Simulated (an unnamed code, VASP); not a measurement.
**Two plane-wave programs on Zn2CdSe**

File INCAR:

```
SYSTEM = Zn2CdSe
PREC = Accurate
ENCUT = 600
EDIFF = 1E-7
ISMEAR = 0
SIGMA = 0.1
LREAL = .FALSE.
LASPH = .TRUE.
NELM = 60
ALGO = Normal
ISIF = 3
LWAVE = .FALSE.
LCHARG = .FALSE.
GGA = PE
IBRION = 2
NSW = 90
EDIFFG = -0.04
```

KPOINTS

```
regular mesh
0
G
  6 6 4
  0 0 0
```

POSCAR

```
Zn2CdSe
1.0
    4.0839540400      0.0000000000      0.0000000000
   -2.0419770200      3.5368079500      0.0000000000
    0.0000000000      0.0000000000      5.3853228800
Zn Cd Se
2 1 1
Direct
    0.3333333300      0.6666666700      0.0000000000
    0.6666666700      0.3333333300      0.0000000000
    0.0000000000      0.0000000000      0.0000000000
    0.0000000000      0.0000000000      0.5000000000
```

Input for the unnamed code:

```yaml
crystal:
  lattice:
    - [4.08395404, 0.0, 0.0]
    - [-2.04197702, 3.53680795, 0.0]
    - [0.0, 0.0, 5.38532288]
  atoms:
    - { symbol: Zn, position: [0.33333333, 0.66666667, 0.0] }
    - { symbol: Zn, position: [0.66666667, 0.33333333, 0.0] }
    - { symbol: Cd, position: [0.0, 0.0, 0.0] }
    - { symbol: Se, position: [0.0, 0.0, 0.5] }
basis:
  ecutwfc: 420
kpoints:
  mp_grid: { grid: [6, 6, 4] }
hamiltonian:
  xc: pbe
scf:
  occupations: { method: gaussian, width: 0.1 }
  lower_state_search: "off"
output:
  forces: true
  stress: true
  eigenvalues: true
relax:
  adjacent_minimum: "off"
  f_tol: 0.04
  max_steps: 70
  cell: { stress_tol: 0.4 }
```

Alike in both runs: task relaxation of cell and atoms; functional PBE; k mesh 6 × 6 × 4; occupations gaussian, width 0.1 eV; no spin polarisation.

|  | VASP | unnamed code |
| --- | --- | --- |
| version | VASP 6.6.1 | unnamed code |
| potentials or method | VASP PAW PBE potentials, release 64 (Zn, Cd, Se) | scalar-relativistic, plane waves, PAW |
| plane-wave cutoff (eV) | 600 | 420 |
| valence electrons in the cell | 42 | 60 |

```csv
,VASP,unnamed code,unnamed code less VASP
"gap on the k mesh at the Fermi level, each at its own relaxed structure (eV)",none,none,-
relaxed volume (Å³/atom),25.90,25.90,-0.003
relaxed cell length with the largest relative difference (Å),5.339,5.330,-0.0085
energy change over the relaxation (meV/atom),-588,-566,+22.2
```

A gap of «none» marks a metal or a gap that the smearing closes. The two sets of potentials don't hold the same shells in valence.

Caveats: the volume moved by over 15 % (VASP).

Time and hardware:

- unnamed code: 47 s of wall time on 1 thread of an Arm Neoverse V1, started by `dft run input.yaml --threads 1 --pin off --max-ram 2560MiB --backend cpu --events-out ev --progress --plain --runs-dir out`.

Each time is that of a single run on a host shared with other jobs, which can slow it. The unnamed code's time covers its whole relaxation, of 10 steps. The unnamed code was a development build.
